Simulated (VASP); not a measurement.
OSZICAR of a VASP run on GaFe₃ (space group Fm-3m):

### OSZICAR
```
       N       E                     dE             d eps       ncg     rms          rms(c)
DAV:   1     0.241476086884E+03    0.24148E+03   -0.14539E+04  3108   0.200E+03
DAV:   2     0.129384504195E+01   -0.24018E+03   -0.23102E+03  2901   0.415E+02
DAV:   3    -0.214064055528E+02   -0.22700E+02   -0.21317E+02  3186   0.136E+02
DAV:   4    -0.220989050720E+02   -0.69250E+00   -0.68233E+00  3305   0.258E+01
DAV:   5    -0.221150448913E+02   -0.16140E-01   -0.16119E-01  3638   0.371E+00    0.197E+01
DAV:   6    -0.213762124595E+02    0.73883E+00   -0.36254E+01  3428   0.748E+01    0.129E+01
DAV:   7    -0.207981139167E+02    0.57810E+00   -0.55949E+00  3360   0.450E+01    0.782E+00
DAV:   8    -0.209721553136E+02   -0.17404E+00   -0.15261E+00  3775   0.245E+01    0.608E+00
DAV:   9    -0.208702065964E+02    0.10195E+00   -0.48744E-01  3650   0.185E+01    0.276E+00
DAV:  10    -0.208554638338E+02    0.14743E-01   -0.12433E-01  3315   0.339E+00    0.119E+00
DAV:  11    -0.208582953318E+02   -0.28315E-02   -0.37645E-02  3932   0.249E+00    0.495E-01
DAV:  12    -0.208590194760E+02   -0.72414E-03   -0.46978E-03  3795   0.124E+00    0.172E-01
DAV:  13    -0.208592587916E+02   -0.23932E-03   -0.10399E-03  3703   0.358E-01    0.820E-02
DAV:  14    -0.208595431410E+02   -0.28435E-03   -0.42790E-04  4018   0.162E-01    0.655E-02
DAV:  15    -0.208597143004E+02   -0.17116E-03   -0.53061E-04  4370   0.257E-01    0.333E-02
DAV:  16    -0.208597747819E+02   -0.60482E-04   -0.17755E-04  4324   0.112E-01    0.214E-02
DAV:  17    -0.208598231291E+02   -0.48347E-04   -0.38111E-04  4582   0.177E-01    0.204E-02
DAV:  18    -0.208598298973E+02   -0.67682E-05   -0.39406E-05  3374   0.534E-02    0.767E-03
DAV:  19    -0.208598307011E+02   -0.80385E-06   -0.26980E-06  2274   0.245E-02
   1 F= -.20859831E+02 E0= -.20858191E+02  d E =-.491920E-02  mag=     8.1218
```

Problem. Which electronic solver shows in the log?

Solution. It is blocked Davidson (ALGO = Normal, or the opening steps of other solvers). The INCAR had ALGO = Normal.

Problem. How was spin treated?

Solution. Collinear spin (ISPIN = 2): the summary line carries one mag value, 8.12 μB in the cell.

Problem. Can the final energy be trusted as converged?

Solution. The run converged. It stopped with EDIFF = 1E-6, NELM = 100 (PBE GGA + U (Dudarev), plane waves, VASP's PBE PAW potentials (set 64)). The run has a spin-polarised start.

The structure comes from a computed database's GaFe3 entry (Fm-3m); how it stands against other phases isn't given here. The cell was not relaxed at this level. The run is one of a series of settings (LDAU = .TRUE., LDAUJ = 0 0, LDAUL = -1 2, LDAUTYPE = 2, LDAUU = 0 3.0 against the base run), some of them coarse on purpose.
